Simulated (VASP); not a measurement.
```
CSi
1.0
    1.53853    -2.66481     0.00000
    1.53853     2.66481     0.00000
    0.00000     0.00000     5.05198
Si C
2 2
Direct
  0.66667   0.33333   0.49964
  0.33333   0.66667   0.99964
  0.66667   0.33333   0.87536
  0.33333   0.66667   0.37536
```

All values below come from PBEsol GGA, VASP's PBE PAW potentials (set 64) (plane waves; VASP). Numerical set-up: 600 eV cut-off, 12×12×6 Γ-centred mesh, Gaussian smearing of 0.050 eV, potentials Si C.

Each row applies one change to this cell, which was relaxed at other settings and keeps the small stress of the first row; at a fixed cut-off the stress holds a Pulay part, so it need not integrate to ΔE exactly. Stress is in GPa, positive when the cell is compressed; gaps are those on the k-mesh, and 0.00 means metallic.

| change | ΔE (meV/atom) | σxx | σyy | σzz | largest shear component, with its sign (GPa) | gap (eV) |
|---|---|---|---|---|---|---|
| none | 0.0 | -0.05 | -0.05 | -0.26 | 0.00 | 2.11 |
| shear strain γ_yz = +0.5 % with the ions relaxed | 0.1 | -0.05 | -0.05 | -0.27 | -0.75 | 2.11 |
| shear strain γ_yz = -0.5 % with the ions relaxed | 0.1 | -0.05 | -0.05 | -0.27 | 0.75 | 2.11 |
| shear strain γ_yz = +1.0 % with the ions relaxed | 0.5 | -0.04 | -0.06 | -0.26 | -1.50 | 2.10 |
| shear strain γ_yz = -1.0 % with the ions relaxed | 0.5 | -0.04 | -0.06 | -0.26 | 1.50 | 2.10 |
| shear strain γ_yz = +1.5 % with the ions relaxed | 1.1 | -0.03 | -0.08 | -0.25 | -2.25 | 2.09 |
| shear strain γ_yz = -1.5 % with the ions relaxed | 1.1 | -0.03 | -0.08 | -0.25 | 2.25 | 2.09 |
| shear strain γ_yz = +2.0 % with the ions relaxed | 1.9 | -0.01 | -0.10 | -0.23 | -3.00 | 2.07 |
| shear strain γ_yz = -2.0 % with the ions relaxed | 1.9 | -0.01 | -0.10 | -0.23 | 3.00 | 2.07 |
| shear strain γ_yz = +2.5 % with the ions relaxed | 3.0 | 0.00 | -0.11 | -0.22 | -3.75 | 2.06 |
| shear strain γ_yz = -2.5 % with the ions relaxed | 3.0 | 0.00 | -0.11 | -0.22 | 3.75 | 2.06 |
| shear strain γ_yz = +3.0 % with the ions relaxed | 4.4 | 0.02 | -0.14 | -0.19 | -4.49 | 2.04 |
| shear strain γ_yz = -3.0 % with the ions relaxed | 4.4 | 0.02 | -0.14 | -0.19 | 4.49 | 2.04 |

Failed runs are left out, and for metals the shear rows, which the mesh's noise covers.

The compound is SiC in the wurtzite structure, the rare 2H polytype.
